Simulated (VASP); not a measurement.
Method: SCAN meta-GGA, VASP's PBE PAW potentials (set 64) (plane waves; VASP).

VASP input:

File POSCAR:
```
NbN
1
    0.0000000000     2.1950000000     2.1950000000
    2.1950000000     0.0000000000     2.1950000000
    2.1950000000     2.1950000000     0.0000000000
Nb N
1 1
Direct
  0.0000000000   0.0000000000   0.0000000000
  0.5000000000   0.5000000000   0.5000000000
```

INCAR:
```
SYSTEM = NbN
PREC = Accurate
ENCUT = 520
EDIFF = 1E-6
NELM = 100
ALGO = Normal
LREAL = .FALSE.
LASPH = .TRUE.
ISMEAR = 1
SIGMA = 0.1
METAGGA = SCAN
LMIXTAU = .TRUE.
LMAXMIX = 4
LWAVE = .FALSE.
LCHARG = .FALSE.
IBRION = 2
ISIF = 3
NSW = 60
EDIFFG = -0.01
```

### KPOINTS
```
Automatic mesh
0
Gamma
13 13 13
0 0 0
```

POTCAR, in this order: Nb_sv N (PBE.64 set). Program: vasp_std.

### Question
Estimate the energy per atom (σ→0), volume per atom, band gap (on the k-mesh).

### Answer

The energy per atom (σ→0) is -22.392 eV/atom, the band gap (on the k-mesh) is none (metal, semimetal or under 0.01 eV) and the volume per atom is 10.66 Å³/atom.

File OSZICAR:
```
...
DAV:   5    -0.447840768950E+02   -0.41469E-03   -0.54111E-04  3466   0.214E-01    0.103E-01
DAV:   6    -0.447844342162E+02   -0.35732E-03   -0.80205E-04  3741   0.371E-01    0.496E-02
DAV:   7    -0.447843447935E+02    0.89423E-04   -0.43496E-04  3662   0.226E-01    0.343E-02
DAV:   8    -0.447843261078E+02    0.18686E-04   -0.22876E-05  3063   0.548E-02    0.215E-02
DAV:   9    -0.447843403576E+02   -0.14250E-04   -0.46639E-05  2993   0.732E-02    0.472E-03
DAV:  10    -0.447843316421E+02    0.87155E-05   -0.50042E-06  2345   0.301E-02    0.290E-03
DAV:  11    -0.447843312364E+02    0.40576E-06   -0.57723E-07  1117   0.990E-03
   3 F= -.44784331E+02 E0= -.44784413E+02  d E =-.148358E-02
```

The compound is NbN in the rock salt structure, the cubic δ form, which competes with hexagonal ones. This run relaxes it. Symmetry was kept, so distortions that lower it aren't found. VASP warned that the highest band is occupied, so more bands are needed.
